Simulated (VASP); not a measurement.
All values below come from PBE GGA, VASP's PBE PAW potentials (set 64) (plane waves; VASP).

VASP input:

**KPOINTS**
```
kpoints
0
Gamma
  8 8 8
0 0 0
```

### POSCAR
```
PtAl2
1
    0.0000000000     3.0347510000     2.9283470000
    3.0015010000     0.0000000000     2.9283470000
    3.0015010000     3.0347510000     0.0000000000
Al Pt
2 1
Direct
  0.2500000000   0.2500000000   0.2500000000
  0.7500000000   0.7500000000   0.7500000000
 -0.0150700000   0.0150700000   0.0150700000
```

**INCAR**
```
ALGO  =  Normal
EDIFF  =  1E-6
ENCUT  =  400
GGA  =  PE
ISIF  =  2
ISMEAR  =  1
LASPH  =  .True.
LCHARG  =  .False.
LMAXMIX  =  6
LREAL  =  .False.
LWAVE  =  .False.
NELM  =  100
PREC  =  Accurate
SIGMA  =  0.1
SYSTEM  =  PtAl2
```

POTCAR, in this order: Al Pt (PBE.64 set). Program: vasp_std.

Unless said otherwise, spin-orbit coupling is left out, though it shifts the bands of the heavy elements here.

Q: Estimate the energy per atom (σ→0), pressure, largest force, band gap (on the k-mesh).

A: 
| Quantity | Result |
|---|---|
| energy per atom (σ→0) | -5.399 eV/atom |
| band gap (on the k-mesh) | none (metal, semimetal or under 0.01 eV) |
| pressure | -1.62 GPa |
| largest force | 0.682 eV/Å |

OSZICAR:
```
...
DAV:   7    -0.162269319592E+02    0.81114E-01   -0.21247E-01  2488   0.466E+00    0.163E+00
DAV:   8    -0.161972191453E+02    0.29713E-01   -0.35289E-02  2556   0.185E+00    0.254E-01
DAV:   9    -0.161971963909E+02    0.22754E-04   -0.20234E-03  2728   0.431E-01    0.162E-01
DAV:  10    -0.161973440927E+02   -0.14770E-03   -0.37568E-04  2508   0.158E-01    0.223E-02
DAV:  11    -0.161973451098E+02   -0.10171E-05   -0.39236E-05  2656   0.613E-02    0.626E-03
DAV:  12    -0.161973468656E+02   -0.17557E-05   -0.44815E-06  2516   0.170E-02    0.371E-03
DAV:  13    -0.161973470541E+02   -0.18855E-06   -0.87409E-07  1860   0.658E-03
   1 F= -.16197347E+02 E0= -.16197304E+02  d E =-.128165E-03
```

The compound is PtAl2 in the fluorite structure. The cell is strained from cubic to orthorhombic and was not relaxed at this level, and the Pt atom is displaced from its ideal site.
